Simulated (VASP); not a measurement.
# Zr2AlN (Zr/AlN/Zr): a layered stack, part 2 of 3

Wanted: work functions of both faces and the states inside the barrier.

VASP 6.6.1; PBE; plane waves and PAW (Zr_sv, N, Al).

So far: Starting point; Relaxing the slab.

## Step 2: Relaxing the slab (continued)

The steps of the relaxation (22 of 28):

| step | energy less that of the first step (eV) | largest force (eV/Å) |
| --- | --- | --- |
| 1 | 0.0000 | 2.1016 |
| 2 | -0.2357 | 1.6463 |
| 4 | -0.3581 | 1.3010 |
| 5 | -0.4556 | 0.6037 |
| 6 | -0.4560 | 0.5814 |
| 7 | -0.4877 | 0.3349 |
| 9 | -0.4966 | 0.2518 |
| 10 | -0.4968 | 0.2768 |
| 11 | -0.5035 | 0.1270 |
| 13 | -0.5073 | 0.1263 |
| 14 | -0.5079 | 0.1579 |
| 15 | -0.5103 | 0.1072 |
| 16 | -0.5105 | 0.1110 |
| 18 | -0.5126 | 0.1262 |
| 19 | -0.5138 | 0.0668 |
| 20 | -0.5139 | 0.0978 |
| 22 | -0.5157 | 0.1016 |
| 23 | -0.5172 | 0.0682 |
| 24 | -0.5179 | 0.0951 |
| 25 | -0.5189 | 0.0518 |
| 27 | -0.5193 | 0.0573 |
| 28 | -0.5193 | 0.0213 |

The atoms that moved most (Å):

| atom | dx | dy | dz | length |
| --- | --- | --- | --- | --- |
| Zr4 | 0.000 | 0.000 | 0.288 | 0.288 |
| Zr1 | 0.000 | 0.000 | 0.153 | 0.153 |
| Zr7 | 0.000 | 0.000 | 0.097 | 0.097 |
| N10 | 0.000 | 0.000 | -0.095 | 0.095 |
| N11 | 0.000 | 0.000 | -0.091 | 0.091 |
| Al13 | 0.000 | 0.000 | -0.091 | 0.091 |
| Al14 | 0.000 | 0.000 | -0.088 | 0.088 |
| N12 | 0.000 | 0.000 | -0.087 | 0.087 |

The relaxed structure:

```xyz
16
Lattice="3.1300 0.0000 0.0000 -1.5650 2.7107 0.0000 0.0000 0.0000 44.8857" Properties=species:S:1:pos:R:3
Zr    0.0000    0.0000    8.1532
Zr    0.0000    1.8071   10.6770
Zr    0.0000    0.0000   13.3525
Zr    0.0000    1.8071   16.2111
Zr    1.5650    0.9036   28.9790
Zr    0.0000    1.8071   31.6226
Zr    1.5650    0.9036   34.3421
Zr    0.0000    1.8071   36.8662
N     0.0000    1.8071   18.3524
N     1.5650    0.9036   20.8478
N     0.0000    1.8071   23.3616
N     1.5650    0.9036   25.8760
Al    1.5650    0.9036   18.9344
Al    0.0000    1.8071   21.4479
Al    1.5650    0.9036   23.9652
Al    0.0000    1.8071   26.5077
```

Numbers from this step:

```
electronic cycles       : 243
electrons               : 128
free energy (TOTEN)     : -125.1655 eV
energy at zero smearing : -124.9830 eV
Fermi energy            : 4.981 eV
metallic                : yes
dipole moment           : 0, 0, -0.002183 e·Å
```

The run ended after 28 ionic steps, 0.519 eV below its first step, once the forces on the free atoms met EDIFFG = -0.03.

## Step 3: Vacuum level and density of states

A static run writes the electrostatic potential without exchange and correlation (LVHAR), which is flat in the vacuum and gives the level to count from. The dipole correction cancels the field that unlike faces would set up across the vacuum.

INCAR

```
SYSTEM = Zr2AlN
PREC = Normal
ENCUT = 400
EDIFF = 1E-06
NELM = 120
ISMEAR = -1
SIGMA = 0.1
LREAL = Auto
ALGO = Fast
GGA = PE
NBANDS = 100
LORBIT = 11
LWAVE = .FALSE.
LCHARG = .TRUE.
IDIPOL = 3
LDIPOL = .TRUE.
DIPOL = 0.5 0.5 0.501
LVHAR = .TRUE.
LVACPOTAV = .TRUE.
LELF = .TRUE.
NEDOS = 1500
```

POSCAR

```
Zr2AlN
1.0
    3.1300000000      0.0000000000      0.0000000000
   -1.5650000000      2.7106595138      0.0000000000
    0.0000000000      0.0000000000     44.8856598768
Zr N Al
8 4 4
Direct
    0.0000000000      0.0000000000      0.1816438659
    0.3333333300      0.6666666700      0.2378719864
    0.0000000000      0.0000000000      0.2974779524
    0.3333333300      0.6666666700      0.3611648891
    0.6666666700      0.3333333300      0.6456182388
    0.3333333300      0.6666666700      0.7045142861
    0.6666666700      0.3333333300      0.7651012833
    0.3333333300      0.6666666700      0.8213351572
    0.3333333300      0.6666666700      0.4088697480
    0.6666666700      0.3333333300      0.4644638838
    0.3333333300      0.6666666700      0.5204686199
    0.6666666700      0.3333333300      0.5764861402
    0.6666666700      0.3333333300      0.4218352728
    0.3333333300      0.6666666700      0.4778333992
    0.6666666700      0.3333333300      0.5339177189
    0.3333333300      0.6666666700      0.5905613004
```

KPOINTS

```
Automatic mesh
0
Gamma
9 9 1
0 0 0
```

PAW data sets: Zr_sv, N and Al (PBE family, release 64).

Run with:

```console
$ mpirun -np 4 vasp_std
```

The program printed:

```text
[banner, memory and clock lines left out]
running    4 mpi-ranks, on    1 nodes
 distrk:  each k-point on    4 cores,    1 groups
 distr:  one band on    1 cores,    4 groups

 POSCAR found type information on POSCAR ZrN Al
 POSCAR found :  3 types and      16 ions
 LDA part: xc-table for (Slater+PW92), standard interpolation
 POSCAR, INCAR and KPOINTS ok, starting setup
 FFT: planning ... GRIDC
 FFT: planning ... GRID_SOFT
 FFT: planning ... GRID
 WAVECAR not read
 entering main loop
       N       E                     dE             d eps       ncg     rms          rms(c)
DAV:   1     0.100709140764E+04    0.10071E+04   -0.55888E+04  2648   0.989E+02
DAV:   2    -0.296975879150E+02   -0.10368E+04   -0.98889E+03  2756   0.327E+02
DAV:   3    -0.124668581841E+03   -0.94971E+02   -0.92667E+02  3464   0.744E+01
DAV:   4    -0.137862230475E+03   -0.13194E+02   -0.13097E+02  4064   0.236E+01
DAV:   5    -0.139866196776E+03   -0.20040E+01   -0.20033E+01  3504   0.635E+00    0.353E+01
RMM:   6    -0.245528668647E+03   -0.10566E+03   -0.86545E+01  3368   0.147E+01    0.420E+01
RMM:   7    -0.124880661556E+04   -0.10033E+04   -0.18487E+02  3650   0.204E+01    0.803E+01
RMM:   8    -0.696810149698E+03    0.55200E+03   -0.88931E+01  3711   0.175E+01    0.666E+01
RMM:   9    -0.193147224271E+03    0.50366E+03   -0.28454E+01  3289   0.107E+01    0.264E+01
RMM:  10    -0.212604525055E+03   -0.19457E+02   -0.31519E+01  3571   0.711E+00    0.310E+01
RMM:  11    -0.165778072098E+03    0.46826E+02   -0.60701E+00  3248   0.432E+00    0.223E+01
RMM:  12    -0.153765728793E+03    0.12012E+02   -0.24131E+00  3198   0.301E+00    0.218E+01
RMM:  13    -0.150884012187E+03    0.28817E+01   -0.30593E+00  3561   0.225E+00    0.216E+01
RMM:  14    -0.129180129323E+03    0.21704E+02   -0.97358E-01  3549   0.205E+00    0.929E+00
RMM:  15    -0.130553252121E+03   -0.13731E+01   -0.75942E-01  3627   0.149E+00    0.100E+01
RMM:  16    -0.127841481358E+03    0.27118E+01   -0.38225E-01  3745   0.107E+00    0.721E+00
RMM:  17    -0.126185228073E+03    0.16563E+01   -0.27119E-01  3667   0.106E+00    0.453E+00
RMM:  18    -0.125562813206E+03    0.62241E+00   -0.30236E-01  3895   0.981E-01    0.313E+00
RMM:  19    -0.125480295391E+03    0.82518E-01   -0.25304E-01  3861   0.104E+00    0.264E+00
RMM:  20    -0.125837643412E+03   -0.35735E+00   -0.13538E-01  3855   0.761E-01    0.352E+00
RMM:  21    -0.125326133209E+03    0.51151E+00   -0.84838E-02  3916   0.629E-01    0.188E+00
RMM:  22    -0.125190042874E+03    0.13609E+00   -0.27366E-02  3890   0.390E-01    0.821E-01
RMM:  23    -0.125213375982E+03   -0.23333E-01   -0.16578E-02  4009   0.281E-01    0.922E-01
RMM:  24    -0.125226367591E+03   -0.12992E-01   -0.66285E-03  4079   0.174E-01    0.105E+00
RMM:  25    -0.125176368878E+03    0.49999E-01   -0.46283E-03  4121   0.135E-01    0.439E-01
RMM:  26    -0.125168750392E+03    0.76185E-02   -0.23705E-03  4223   0.101E-01    0.239E-01
WARNING in EDDRMM: call to ZHEGV failed, returncode =   8  4     10
RMM:  27    -0.125165995124E+03    0.27553E-02   -0.16075E-03  4192   0.817E-02    0.116E-01
RMM:  28    -0.125165642052E+03    0.35307E-03   -0.72223E-04  4392   0.561E-02    0.800E-02
RMM:  29    -0.125165525531E+03    0.11652E-03   -0.45348E-04  4244   0.460E-02    0.575E-02
RMM:  30    -0.125165380261E+03    0.14527E-03   -0.32248E-04  4275   0.388E-02    0.181E-02
RMM:  31    -0.125165434330E+03   -0.54068E-04   -0.14039E-04  4376   0.244E-02    0.265E-02
RMM:  32    -0.125165423819E+03    0.10510E-04   -0.68598E-05  4163   0.169E-02    0.132E-02
RMM:  33    -0.125165435460E+03   -0.11641E-04   -0.42438E-05  4030   0.131E-02    0.880E-03
RMM:  34    -0.125165454761E+03   -0.19301E-04   -0.28036E-05  3872   0.112E-02    0.843E-03
WARNING in EDDRMM: call to ZHEGV failed, returncode =   8  4     16
RMM:  35    -0.125165471447E+03   -0.16686E-04   -0.19293E-05  3627   0.856E-03    0.484E-03
WARNING in EDDRMM: call to ZHEGV failed, returncode =   8  4      8
RMM:  36    -0.125165480734E+03   -0.92872E-05   -0.13281E-05  3330   0.678E-03    0.395E-03
RMM:  37    -0.125165485207E+03   -0.44735E-05   -0.76242E-06  2761   0.529E-03    0.332E-03
WARNING in EDDRMM: call to ZHEGV failed, returncode =   8  4     21
RMM:  38    -0.125165491309E+03   -0.61018E-05   -0.70481E-06  2733   0.464E-03    0.358E-03
RMM:  39    -0.125165492220E+03   -0.91129E-06   -0.35213E-06  2248   0.362E-03
|                                                                             |
|           W    W    AA    RRRRR   N    N  II  N    N   GGGG   !!!           |
|           W    W   A  A   R    R  NN   N  II  NN   N  G    G  !!!           |
|           W    W  A    A  R    R  N N  N  II  N N  N  G       !!!           |
|           W WW W  AAAAAA  RRRRR   N  N N  II  N  N N  G  GGG   !            |
|           WW  WW  A    A  R   R   N   NN  II  N   NN  G    G                |
|           W    W  A    A  R    R  N    N  II  N    N   GGGG   !!!           |
|                                                                             |
|     Did not find any points to average over, which means that no vacuum     |
|     field-free region was found. Please increase the size of  your cell     |
|     in the dimension of the dipole correction to obtain accurate            |
|     workfunction values.                                                    |
|                                                                             |

   1 F= -.12516549E+03 E0= -.12498302E+03  d E =-.364942E+00
```

Elapsed: 3 min, on 4 MPI ranks of AMD EPYC 7R43, shared host; peak memory 0.58 GiB; 12 min of CPU time.

OUTCAR, selected parts (step 3):

```text
The static configuration has the point symmetry C_3v.

 Found     12 irreducible k-points:

   k-points           NKPTS =     12   k-points in BZ     NKDIM =     12   number of bands    NBANDS=    100

   NELECT =     128.0000    total number of electrons

 dipolmoment           0.000000      0.000000     -0.002006 electrons x Angstroem

 E-fermi :   4.9801

 k-point     1 :       0.0000    0.0000    0.0000
  band No.  band energies     occupation
    ...
     56       2.6994      2.00000
     57       4.6459      1.93173
     58       4.6884      1.89742
     59       4.7952      1.72818
     60       4.8581      1.54422
     61       5.1801      0.23846
     62       5.3451      0.05068
     63       5.3646      0.04189
     64       5.7966      0.00057
     65       5.8132      0.00048
    ...

 k-point     2 :       0.1111    0.0000    0.0000
  band No.  band energies     occupation
    ...
     56       2.6412      2.00000
     57       4.5598      1.97055
     58       4.5881      1.96112
     59       4.7033      1.88187
     60       4.7713      1.77961
     61       5.1070      0.43892
     62       5.1592      0.28596
     63       5.2101      0.18223
     64       5.4094      0.02697
     65       5.4372      0.02049
    ...

  Total        1.6995294      1.6995294     -2.7150276      0.0000000      0.0000000      0.0000000
  in kB        7.1501036      7.1501036    -11.4224143      0.0000000      0.0000000      0.0000000
  external PRESSURE =       0.9592643 kB  Pullay stress =       0.0000000 kB

 POSITION                                       TOTAL-FORCE (eV/Angst)
 -----------------------------------------------------------------------------------
      0.00000      0.00000      8.15320        -0.000000      0.000000      0.017365
     -0.00000      1.80711     10.67704         0.000000      0.000000      0.002371
      0.00000      0.00000     13.35249        -0.000000      0.000000     -0.000482
     -0.00000      1.80711     16.21112        -0.000000      0.000000     -0.010886
      1.56500      0.90355     28.97900        -0.000000      0.000000      0.010514
     -0.00000      1.80711     31.62259        -0.000000     -0.000000     -0.012799
      1.56500      0.90355     34.34208        -0.000000      0.000000     -0.019097
     -0.00000      1.80711     36.86617        -0.000000      0.000000     -0.005276
     -0.00000      1.80711     18.35239         0.000000      0.000000     -0.005661
      1.56500      0.90355     20.84777        -0.000000      0.000000     -0.003452
     -0.00000      1.80711     23.36158         0.000000      0.000000     -0.012130
      1.56500      0.90355     25.87596        -0.000000      0.000000      0.015047
      1.56500      0.90355     18.93435         0.000000     -0.000000      0.012866
     -0.00000      1.80711     21.44787         0.000000      0.000000      0.020644
      1.56500      0.90355     23.96525        -0.000000      0.000000     -0.008943
     -0.00000      1.80711     26.50773         0.000000      0.000000     -0.000082
 -----------------------------------------------------------------------------------
    total drift:                                0.000082      0.000012     -0.011538

  FREE ENERGIE OF THE ION-ELECTRON SYSTEM (eV)
  ---------------------------------------------------
  free  energy   TOTEN  =      -125.1654922205 eV

  energy  without entropy=     -124.8005497729  energy(sigma->0) =     -124.98302100

 vacuum level on the upper side and lower side of the slab         9.191         9.235

 total charge
# of ion       s       p       d       tot
------------------------------------------
    1        2.249   5.931   1.693   9.873
    2        2.241   5.960   1.690   9.891
    3        2.232   5.953   1.660   9.846
    4        2.229   5.966   1.680   9.875
    5        2.226   5.966   1.638   9.830
    6        2.235   5.958   1.673   9.866
    7        2.239   5.960   1.685   9.884
    8        2.248   5.931   1.691   9.870
    9        1.249   2.540   0.000   3.790
   10        1.236   2.572   0.000   3.808
   11        1.236   2.571   0.000   3.807
   12        1.243   2.548   0.000   3.790
   13        0.363   0.431   0.000   0.793
   14        0.366   0.429   0.000   0.795
   15        0.366   0.426   0.000   0.792
   16        0.373   0.414   0.000   0.787
--------------------------------------------------
tot         24.330  59.557  13.409  97.296

[... 6 parts as in an earlier step ...]

[... 6 further parts left out ...]
```

This step gave:

```yaml
electronic_cycles: 39
fermi_energy: 4.980 eV
dos_at_the_fermi_level: 10.78 states/eV/cell
dipole_moment: 0, 0, -0.002006 e·Å
vacuum_levels: 9.208, 9.250 eV
work_functions_of_the_upper_and_lower_face: 4.228, 4.270 eV
```

The density of states has structure finer than the step of the table below, so its rows give means over 1 eV, whole bins alone (the curve runs from -12.0 to 7.97 eV). Peaks (eV: height): total -3.2: 12.1, -2.5: 12.4, 0.7: 15.8, 4.4: 13.7; Zr s -4.0: 0.394, -3.1: 0.751, -2.5: 0.932; Zr p -0.4: 0.444, 0.8: 0.656; Zr d -0.9: 5.87, 0.7: 8.44, 3.5: 7.55, 4.3: 8.02; N s -6.3: 0.152, 3.9: 0.288, 4.5: 0.290, 6.5: 0.185.

The density of states by energy, zero at the Fermi level; means over each step; 7 of 8 lines; values in states/eV/cell:

| energy (eV) | total | Zr s | Zr p | Zr d | N s | N p | Al s |
| --- | --- | --- | --- | --- | --- | --- | --- |
| -9 | 0 | 0 | 0 | 0 | 0 | 0 | 0 |
| -8 | 0.352 | 7.9e-4 | 6.9e-4 | 0.00332 | 0.00249 | 0.101 | 0.0444 |
| -7 | 4.02 | 0.00783 | 0.00660 | 0.0332 | 0.0646 | 1.21 | 0.486 |
| -6 | 3.46 | 0.0204 | 0.00977 | 0.0391 | 0.0994 | 1.10 | 0.312 |
| -5 | 4.13 | 0.140 | 0.0183 | 0.0593 | 0.0660 | 1.39 | 0.153 |
| -4 | 6.45 | 0.309 | 0.0476 | 0.152 | 0.0375 | 2.38 | 0.0999 |
| -3 | 10.8 | 0.665 | 0.140 | 1.26 | 0.0169 | 3.27 | 0.0501 |
| -2 | 10.2 | 0.606 | 0.243 | 3.85 | 0.00440 | 0.536 | 0.00618 |
| -1 | 10.9 | 0.186 | 0.349 | 5.25 | 0.00510 | 0.152 | 0.0153 |
| 0 | 11.4 | 0.110 | 0.415 | 5.68 | 0.0110 | 0.121 | 0.0141 |
| 1 | 13.0 | 0.116 | 0.502 | 7.18 | 0.00842 | 0.0948 | 0.0138 |
| 2 | 9.81 | 0.0394 | 0.219 | 6.25 | 0.0258 | 0.0748 | 0.0212 |
| 3 | 8.92 | 0.0385 | 0.119 | 5.81 | 0.0809 | 0.106 | 0.0403 |
| 4 | 12.4 | 0.0634 | 0.127 | 7.01 | 0.227 | 0.364 | 0.124 |
| 5 | 10.6 | 0.0571 | 0.106 | 6.28 | 0.176 | 0.372 | 0.132 |
| 6 | 5.10 | 0.0303 | 0.0765 | 2.33 | 0.108 | 0.290 | 0.182 |
| 7 | 3.94 | 0.0401 | 0.0511 | 0.572 | 0.118 | 0.447 | 0.278 |

The planar average of the electrostatic potential oscillates, so the rows of the table below give means over windows of 2.61 Å about each position, cut where the curve ends. Its maxima inside the range that stand out by 2 % of the span (Å: eV): 9.4: -0.490, 12.0: 0.133, 14.8: 0.985, 17.5: 0.142, 20.0: 0.0878, 22.6: 0.166, 25.1: 0.334, 27.7: 0.0032, 30.4: 0.0316, 33.0: 0.330, 35.6: -0.509. Its minima: 8.1: -19.6, 10.7: -19.5, 13.3: -19.5, 16.2: -19.7, 18.7: -17.4, 21.2: -16.8, 23.7: -16.7, 26.4: -16.1, 29.0: -19.5, 31.7: -19.5, 34.4: -19.5, 36.9: -19.7.

Zero at the Fermi level. Planar average of the electrostatic potential against height; means over each step:

| height (Å) | planar average of the electrostatic potential (eV) |
| --- | --- |
| 1.30 | 4.27 |
| 3.92 | 4.25 |
| 6.53 | -0.481 |
| 9.14 | -10.1 |
| 11.75 | -8.96 |
| 14.36 | -7.81 |
| 16.97 | -9.57 |
| 19.58 | -8.31 |
| 22.19 | -8.17 |
| 24.80 | -8.03 |
| 27.41 | -7.93 |
| 30.02 | -9.16 |
| 32.63 | -8.71 |
| 35.24 | -10.0 |
| 37.85 | -6.14 |
| 40.46 | 4.15 |
| 43.07 | 4.23 |

Density of states in the PAW spheres, an atom over height of the layer and energy from the Fermi level.

Ten even steps from '0' (0.00 states/eV) to '9' (1.17 states/eV), each cell a mean:
```
9675000000007769
8567000000005547
7574000000006657
6775000000005766
6654000000005666
4443000000006444
4655000000105555
4544102020304454
3422306060502343
1112709191611111
0001717171510000
0001614151400000
0001413031400000
0000413031300000
0000202020200000
0000302020200000
0000202010200000
0000202121410000
0000213131310000
0000313131210000
0000111010000000
0000000000000000
```
Columns: height of the layer (Å) from 8.2 to 36.9 (not evenly spaced); rows upwards: energy from the Fermi level (eV) from -7.9 to 0.5.

Electrostatic potential energy in the ca plane at fractional y = 0.667, with atoms of Zr and N and Al within 0.2 Å of it. With pseudopotentials it is smooth inside the atoms' cores, unlike the true potential.

Values in eV, 5 rows by 16 columns, each cell a mean:
```
  4   4   5   4  -3   4   5   6   1 -16   3   4   4   5 -14  -3
  5   1   1   4   0   5   1   1   3  -7   3  -4  -6   4  -6   1
  5 -28 -25 -16  -7   5 -27 -26   5   4   4 -35 -40   3   4   5
  4 -37 -34 -25 -13   5 -36 -35   6   6   4 -42 -47   3   6   6
  5  -6  -5   1   1   5  -5  -5   4  -1   4 -14 -17   4   0   3
```
Columns run along c (16.0 Å, from fractional 0.44 to 0.80 of the cell; values clipped at the 3rd and 97th percentile), rows up along a (3.1 Å). Atoms in or near the plane, at fractional coordinates: Zr at (0.70, 0.33), N at (0.52, 0.33), Al at (0.48, 0.33), Al at (0.59, 0.33).

Valence density in the ca plane at fractional y = 0.667, with atoms of Zr and N and Al within 0.2 Å of it. It is the smooth field of the valence electrons, not physical close to the nuclei.

Values in e/Å³, 5 rows by 16 columns, each cell a mean:
```
0.2 0.5 0.1 0.1 0.2 0.2 0.4 0.2 0.2 0.7 0.2 0.2 0.2 0.2 0.6 0.3
0.2 0.4 0.2 0.3 0.3 0.2 0.4 0.2 0.2 0.5 0.2 0.4 0.4 0.2 0.4 0.3
0.1 0.2 0.2 1.7 1.1 0.1 0.2 0.2 0.2 0.2 0.2 2.1 2.5 0.2 0.2 0.2
0.1 0.1 0.2 2.3 1.5 0.1 0.1 0.1 0.2 0.2 0.2 2.8 3.3 0.2 0.2 0.2
0.1 0.3 0.2 0.6 0.5 0.1 0.3 0.2 0.2 0.3 0.2 0.8 0.9 0.2 0.3 0.2
```
Columns run along c (16.0 Å, from fractional 0.44 to 0.80 of the cell), rows up along a (3.1 Å). Atoms in or near the plane, at fractional coordinates: Zr at (0.70, 0.33), N at (0.52, 0.33), Al at (0.48, 0.33), Al at (0.59, 0.33).

ELF in the ca plane at fractional y = 0.667, with atoms of Zr and N and Al within 0.2 Å of it. It is the smooth field of the valence electrons, not physical close to the nuclei.

Ten even steps from '0' (0.01) to '9' (0.90), each cell a mean:
```
24678621123321257775222124421343212342134312
25678620122211357875222134421343222342134322
13577522467852135774344222212322332123122222
11344215889983114432378532234225886223322344
10110028974784101100399865565238888524655675
10100028973784101000499975565248888524666775
11233116888984113321378642234225887324433344
13577522578862136764345322212222342123212222
```
Columns run along c (16.0 Å, from fractional 0.44 to 0.80 of the cell), rows up along a (3.1 Å). Atoms in or near the plane, at fractional coordinates: Zr at (0.70, 0.33), N at (0.52, 0.33), Al at (0.48, 0.33), Al at (0.59, 0.33).

The map of layer states is cut here 0.5 eV above the Fermi level, so it leaves out the states above that.

The vacuum level lies 4.23 eV above the Fermi level at the upper face; the two faces differ by 0.04 eV, the step that the slab's dipole of -0.002 e·Å makes.

The program found no field-free point at its default tolerance, and its printed vacuum level lies off the flat part of the planar average, by -0.02 eV at the upper face; the levels here are read from the flat part.

On this mesh the fine structure of the density of states is sampling noise, and high empty states may be cut by the number of bands.

## Step 4: Derived quantities

This step: slab, PBE; plane waves and PAW (VASP 6.6.1).

No new run; the numbers come from the runs before.

[end of part 2 of 3]

[Lines on the potential files, build, host, timing and source positions are cut from VASP's logs without a mark.]

[Logs are printed without paths, hosts, clocks, repeated set-up lines and the standing remarks that a program may print on its own settings, such as how far it seeks lower states.]

[Hosts, paths, dates, database ids (printed as entryN), source tags and the programs' standing remarks are cut or masked in the printed files.]

[Runs that stopped without an error message from VASP are left out.]

[In band tables of VASP the shares of atoms and orbitals are scaled to a sum of 1 inside the atoms' spheres.]
